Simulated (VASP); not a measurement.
Method: revPBE GGA, VASP's PBE PAW potentials (set 64) (plane waves; VASP).

A VASP calculation is set up with these files.

### POSCAR
```
ZrN
1
    0.0000000000     2.3064612525     2.3064612525
    2.3064612525     0.0000000000     2.3064612525
    2.3064612525     2.3064612525     0.0000000000
Zr N
1 1
Direct
  0.0000000000   0.0000000000   0.0000000000
  0.5000000000   0.5000000000   0.5000000000
```

INCAR:
```
ALGO=Normal
EDIFF=1E-7
ENCUT=520
GGA=RE
ISIF=2
ISMEAR=-5
LASPH=T
LCHARG=T
LMAXMIX=4
LORBIT=11
LREAL=F
LWAVE=F
NEDOS=601
NELM=100
PREC=Accurate
SYSTEM=ZrN
```

**KPOINTS**
```
Automatic mesh
0
Gamma
15 15 15
0 0 0
```

POTCAR, in this order: Zr_sv N (PBE.64 set). Program: vasp_std.

Output

**OSZICAR**
```
       N       E                     dE             d eps       ncg     rms          rms(c)
DAV:   1     0.132748207430E+03    0.13275E+03   -0.95420E+03  2880   0.140E+03
DAV:   2    -0.156183574572E+02   -0.14837E+03   -0.14077E+03  3376   0.370E+02
DAV:   3    -0.226773973351E+02   -0.70590E+01   -0.69774E+01  3892   0.781E+01
DAV:   4    -0.229929278058E+02   -0.31553E+00   -0.31522E+00  4072   0.148E+01
DAV:   5    -0.229982676242E+02   -0.53398E-02   -0.53391E-02  3788   0.187E+00    0.212E+01
DAV:   6    -0.196475002089E+02    0.33508E+01   -0.17522E+01  3556   0.333E+01    0.871E+00
DAV:   7    -0.195896892097E+02    0.57811E-01   -0.11969E+00  3736   0.861E+00    0.595E+00
DAV:   8    -0.195780593159E+02    0.11630E-01   -0.22322E-01  3384   0.432E+00    0.984E-01
DAV:   9    -0.195713041597E+02    0.67552E-02   -0.62882E-02  3740   0.160E+00    0.434E-01
DAV:  10    -0.195709759050E+02    0.32825E-03   -0.48107E-03  3340   0.772E-01    0.215E-01
DAV:  11    -0.195709626679E+02    0.13237E-04   -0.35751E-04  3372   0.221E-01    0.379E-02
DAV:  12    -0.195709587917E+02    0.38761E-05   -0.73216E-06  3976   0.276E-02    0.598E-03
DAV:  13    -0.195709593435E+02   -0.55175E-06   -0.76404E-07  3508   0.779E-03    0.216E-03
DAV:  14    -0.195709592835E+02    0.59951E-07   -0.71458E-08  1924   0.257E-03
   1 F= -.19570959E+02 E0= -.19570959E+02  d E =0.000000E+00
```

### OUTCAR
```
------------------------ aborting loop because EDIFF is reached ----------------------------------------
  FORCE on cell =-STRESS in cart. coord.  units (eV):
  Direction    XX          YY          ZZ          XY          YZ          ZX
  --------------------------------------------------------------------------------------
  Total        0.0034774      0.0034774      0.0034774      0.0000000      0.0000000      0.0000000
  in kB        0.2270353      0.2270353      0.2270353      0.0000000      0.0000000      0.0000000
  external PRESSURE =       0.2270353 kB  Pullay stress =       0.0000000 kB
  volume of cell :       24.54
      direct lattice vectors                 reciprocal lattice vectors
     0.000000000  2.306461253  2.306461253    -0.216782311  0.216782311  0.216782311
     2.306461253  0.000000000  2.306461253     0.216782311 -0.216782311  0.216782311
     2.306461253  2.306461253  0.000000000     0.216782311  0.216782311 -0.216782311
  FREE ENERGIE OF THE ION-ELECTRON SYSTEM (eV)
  ---------------------------------------------------
  free  energy   TOTEN  =       -19.5709592835 eV

  energy  without entropy=      -19.5709592835  energy(sigma->0) =      -19.57095928

 total charge

# of ion       s       p       d       tot
------------------------------------------
    1        2.156   6.027   1.645   9.829
    2        1.246   2.463   0.000   3.709
--------------------------------------------------
tot          3.402   8.490   1.645  13.538
```
(Selected blocks of OUTCAR.)

For a metal the tetrahedron method with Blöchl corrections gives inexact stress and forces.

The compound is ZrN in the rock salt structure. It was relaxed first. The electron count is odd and the run is not spin-polarised, which forces a metal.
